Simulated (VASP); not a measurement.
Level of theory: PBE GGA with D4 dispersion, VASP's PBE PAW potentials (set 64) (plane waves; VASP).

The input files of a VASP run:

### KPOINTS
```
Automatic mesh
0
Gamma
9 9 7
0 0 0
```

**INCAR**
```
LREAL = .FALSE.   ! projection in real space or not
GGA = PE   ! PBE
NSW = 60   ! most ionic steps
ALGO = Normal
IBRION = 2   ! conjugate gradients
ISMEAR = 1
ISIF = 3
LCHARG = .FALSE.
IVDW = 13
SYSTEM = P
EDIFF = 1E-6   ! SCF stop (eV)
ENCUT = 520   ! plane-wave cut-off (eV)
SIGMA = 0.1   ! width (eV)
LWAVE = .FALSE.
LASPH = .TRUE.   ! aspherical one-centre terms
EDIFFG = -0.02
NELM = 100
PREC = Accurate
```

File POSCAR:
```
P
1
    1.6948420333    -5.0622997131     0.0000000000
    1.6948420333     5.0622997131    -0.0000000000
    0.0000000000    -0.0000000000     3.9897961146
P
4
Direct
  0.1077536142   0.8922463858   0.9333806193
  0.3922463858   0.6077536142   0.4333806193
  0.6077536142   0.3922463858   0.5666193807
  0.8922463858   0.1077536142   0.0666193807
```

POTCAR, in this order: P (PBE.64 set). Program: vasp_std.

Output

OSZICAR:
```
       N       E                     dE             d eps       ncg     rms          rms(c)
DAV:   1     0.639486991883E+02    0.63949E+02   -0.85767E+03  2800   0.123E+03
DAV:   2    -0.173176022215E+02   -0.81266E+02   -0.78922E+02  3710   0.177E+02
DAV:   3    -0.213762992113E+02   -0.40587E+01   -0.40074E+01  3830   0.416E+01
DAV:   4    -0.214274808972E+02   -0.51182E-01   -0.51147E-01  3408   0.554E+00
DAV:   5    -0.214285410441E+02   -0.10601E-02   -0.10598E-02  3894   0.686E-01    0.103E+01
DAV:   6    -0.213440386866E+02    0.84502E-01   -0.52951E-02  3430   0.149E+00    0.609E+00
DAV:   7    -0.213077668673E+02    0.36272E-01   -0.85474E-02  3664   0.194E+00    0.274E-01
DAV:   8    -0.213076188898E+02    0.14798E-03   -0.80808E-03  3334   0.646E-01    0.155E-01
DAV:   9    -0.213076511147E+02   -0.32225E-04   -0.50885E-04  3814   0.156E-01    0.701E-02
DAV:  10    -0.213076586208E+02   -0.75061E-05   -0.53594E-05  3364   0.473E-02    0.259E-02
DAV:  11    -0.213076659893E+02   -0.73685E-05   -0.10600E-05  3502   0.277E-02    0.735E-03
DAV:  12    -0.213076664128E+02   -0.42354E-06   -0.46998E-07  2144   0.539E-03
   1 F= -.23031143E+02 E0= -.23031203E+02  d E =-.230311E+02
       N       E                     dE             d eps       ncg     rms          rms(c)
DAV:   1    -0.213125486942E+02   -0.48827E-02   -0.16008E-01  3082   0.232E+00    0.258E-01
DAV:   2    -0.213123374583E+02    0.21124E-03   -0.78613E-03  3798   0.610E-01    0.110E-01
DAV:   3    -0.213121112226E+02    0.22624E-03   -0.73200E-04  3700   0.167E-01    0.495E-02
DAV:   4    -0.213121102401E+02    0.98245E-06   -0.12747E-04  3730   0.713E-02    0.184E-02
DAV:   5    -0.213121118075E+02   -0.15674E-05   -0.60662E-06  3352   0.175E-02    0.682E-03
DAV:   6    -0.213121121868E+02   -0.37927E-06   -0.80696E-07  2138   0.665E-03
   2 F= -.23036209E+02 E0= -.23036185E+02  d E =-.506695E-02
       N       E                     dE             d eps       ncg     rms          rms(c)
DAV:   1    -0.213133498963E+02   -0.12381E-02   -0.11557E-01  3052   0.197E+00    0.217E-01
DAV:   2    -0.213131934578E+02    0.15644E-03   -0.56633E-03  3804   0.518E-01    0.945E-02
DAV:   3    -0.213130281804E+02    0.16528E-03   -0.53535E-04  3670   0.143E-01    0.421E-02
DAV:   4    -0.213130276327E+02    0.54778E-06   -0.91836E-05  3766   0.606E-02    0.156E-02
DAV:   5    -0.213130288014E+02   -0.11687E-05   -0.41513E-06  3242   0.146E-02    0.586E-03
DAV:   6    -0.213130291224E+02   -0.32100E-06   -0.60178E-07  2018   0.574E-03
   3 F= -.23037726E+02 E0= -.23037648E+02  d E =-.658377E-02
       N       E                     dE             d eps       ncg     rms          rms(c)
DAV:   1    -0.213221849783E+02   -0.91562E-02   -0.11295E-01  2854   0.190E+00    0.251E-01
DAV:   2    -0.213218004648E+02    0.38451E-03   -0.56819E-03  3742   0.556E-01    0.108E-01
DAV:   3    -0.213214651562E+02    0.33531E-03   -0.60124E-04  3372   0.158E-01    0.554E-02
DAV:   4    -0.213214284637E+02    0.36693E-04   -0.21723E-04  3660   0.906E-02    0.216E-02
DAV:   5    -0.213214274066E+02    0.10571E-05   -0.12278E-05  3388   0.246E-02    0.121E-02
DAV:   6    -0.213214266419E+02    0.76471E-06   -0.17399E-06  2048   0.961E-03
   4 F= -.23040847E+02 E0= -.23040769E+02  d E =-.312059E-02
       N       E                     dE             d eps       ncg     rms          rms(c)
DAV:   1    -0.213465525541E+02   -0.25125E-01   -0.98110E-01  2842   0.558E+00    0.740E-01
DAV:   2    -0.213430768540E+02    0.34757E-02   -0.49309E-02  3778   0.164E+00    0.316E-01
DAV:   3    -0.213401295017E+02    0.29474E-02   -0.52012E-03  3320   0.465E-01    0.165E-01
DAV:   4    -0.213397957013E+02    0.33380E-03   -0.19634E-03  3678   0.271E-01    0.620E-02
DAV:   5    -0.213397937639E+02    0.19374E-05   -0.11483E-04  3388   0.753E-02    0.338E-02
DAV:   6    -0.213397926572E+02    0.11066E-05   -0.15858E-05  3616   0.274E-02    0.860E-03
DAV:   7    -0.213397919873E+02    0.66990E-06   -0.18929E-06  2164   0.911E-03
   5 F= -.23043986E+02 E0= -.23043945E+02  d E =-.625960E-02
       N       E                     dE             d eps       ncg     rms          rms(c)
DAV:   1    -0.213526596053E+02   -0.12867E-01   -0.21520E-01  2896   0.254E+00    0.263E-01
DAV:   2    -0.213522310328E+02    0.42857E-03   -0.92074E-03  3742   0.708E-01    0.135E-01
DAV:   3    -0.213517198376E+02    0.51120E-03   -0.78986E-04  3306   0.177E-01    0.544E-02
DAV:   4    -0.213516688109E+02    0.51027E-04   -0.21263E-04  3738   0.886E-02    0.341E-02
DAV:   5    -0.213516660457E+02    0.27652E-05   -0.14758E-05  3416   0.269E-02    0.781E-03
DAV:   6    -0.213516657720E+02    0.27371E-06   -0.15240E-06  2200   0.919E-03
   6 F= -.23046796E+02 E0= -.23046702E+02  d E =-.281009E-02
       N       E                     dE             d eps       ncg     rms          rms(c)
DAV:   1    -0.213799049167E+02   -0.28239E-01   -0.11120E+00  2872   0.577E+00    0.597E-01
DAV:   2    -0.213776871039E+02    0.22178E-02   -0.47406E-02  3760   0.160E+00    0.306E-01
DAV:   3    -0.213750527957E+02    0.26343E-02   -0.39981E-03  3332   0.396E-01    0.126E-01
DAV:   4    -0.213747707671E+02    0.28203E-03   -0.11596E-03  3674   0.204E-01    0.764E-02
DAV:   5    -0.213747669079E+02    0.38592E-05   -0.78914E-05  3426   0.622E-02    0.177E-02
DAV:   6    -0.213747668575E+02    0.50436E-07   -0.80396E-06  3682   0.203E-02
   7 F= -.23049460E+02 E0= -.23049300E+02  d E =-.547387E-02
       N       E                     dE             d eps       ncg     rms          rms(c)
DAV:   1    -0.213769664333E+02   -0.21995E-02   -0.70673E-02  3082   0.160E+00    0.250E-01
DAV:   2    -0.213767189278E+02    0.24751E-03   -0.45231E-03  3676   0.483E-01    0.826E-02
DAV:   3    -0.213764500369E+02    0.26889E-03   -0.41932E-04  3532   0.141E-01    0.402E-02
DAV:   4    -0.213764111308E+02    0.38906E-04   -0.20244E-04  3580   0.890E-02    0.925E-03
DAV:   5    -0.213764116336E+02   -0.50273E-06   -0.20363E-05  3472   0.319E-02    0.116E-02
DAV:   6    -0.213764116616E+02   -0.28072E-07   -0.84840E-07  1880   0.742E-03
   8 F= -.23050521E+02 E0= -.23050353E+02  d E =-.106153E-02
       N       E                     dE             d eps       ncg     rms          rms(c)
DAV:   1    -0.213764810550E+02   -0.69421E-04   -0.63133E-04  3112   0.152E-01    0.245E-02
DAV:   2    -0.213764791180E+02    0.19370E-05   -0.39558E-05  3658   0.451E-02    0.755E-03
DAV:   3    -0.213764768109E+02    0.23071E-05   -0.35933E-06  3250   0.131E-02    0.349E-03
DAV:   4    -0.213764764823E+02    0.32855E-06   -0.16199E-06  1776   0.838E-03
   9 F= -.23050534E+02 E0= -.23050366E+02  d E =-.107459E-02
       N       E                     dE             d eps       ncg     rms          rms(c)
DAV:   1    -0.213778722204E+02   -0.13954E-02   -0.81483E-03  3130   0.551E-01    0.501E-02
DAV:   2    -0.213778370814E+02    0.35139E-04   -0.37568E-04  3768   0.129E-01    0.273E-02
DAV:   3    -0.213778204803E+02    0.16601E-04   -0.49144E-05  3586   0.411E-02    0.960E-03
DAV:   4    -0.213778199273E+02    0.55305E-06   -0.34800E-06  3214   0.132E-02
  10 F= -.23050764E+02 E0= -.23050579E+02  d E =-.229309E-03
```

OUTCAR:
```
------------------------ aborting loop because EDIFF is reached ----------------------------------------
  Edisp (eV):   -1.67294
  FORCE on cell =-STRESS in cart. coord.  units (eV):
  Direction    XX          YY          ZZ          XY          YZ          ZX
  --------------------------------------------------------------------------------------
  Total       0.01340     0.05190    -0.00750     0.00000    -0.00000     0.00000
  in kB       0.30422     1.17787    -0.17031     0.00000    -0.00000     0.00000
  external pressure =        0.44 kB  Pullay stress =        0.00 kB
  volume of cell :       70.59
      direct lattice vectors                 reciprocal lattice vectors
     1.657585822 -5.089448340  0.000000000     0.301643507 -0.098242475  0.000000000
     1.657585822  5.089448340 -0.000000000     0.301643507  0.098242475 -0.000000000
     0.000000000  0.000000000  4.183970828     0.000000000  0.000000000  0.239007403
 POSITION                                       TOTAL-FORCE (eV/Angst)
 -----------------------------------------------------------------------------------
      1.65759      4.00793      3.87858         0.000000      0.008159     -0.000114
      1.65759      1.08152      1.78660         0.000000     -0.008159     -0.000114
      1.65759     -1.08152      2.39737         0.000000      0.008159      0.000114
      1.65759     -4.00793      0.30539         0.000000     -0.008159      0.000114
 -----------------------------------------------------------------------------------
    total drift:                                0.000000     -0.000000      0.000000
  FREE ENERGIE OF THE ION-ELECTRON SYSTEM (eV)
  ---------------------------------------------------
  free  energy   TOTEN  =       -23.0507636566 eV

  energy  without entropy=      -23.0502108095  energy(sigma->0) =      -23.05057937

 reached required accuracy - stopping structural energy minimisation
```
(Selected blocks of OUTCAR.)

**CONTCAR**
```
P
   1.00000000000000
     1.6575858217957435   -5.0894483401289206    0.0000000000000000
     1.6575858217957435    5.0894483401289206   -0.0000000000000000
     0.0000000000000000    0.0000000000000000    4.1839708279304864
  P
     4
Direct
     0.1062508722874191    0.8937491277125811    0.9270105133223243
     0.3937491277125810    0.6062508722874189    0.4270105133223243
     0.6062508722874189    0.3937491277125810    0.5729894866776757
     0.8937491277125811    0.1062508722874191    0.0729894866776757
```

Energy and stress use the plane-wave basis of the starting cell.

The compound is P in the black structure. This run relaxes it. Symmetry was kept, so distortions that lower it aren't found. The start is the result of an earlier pass.
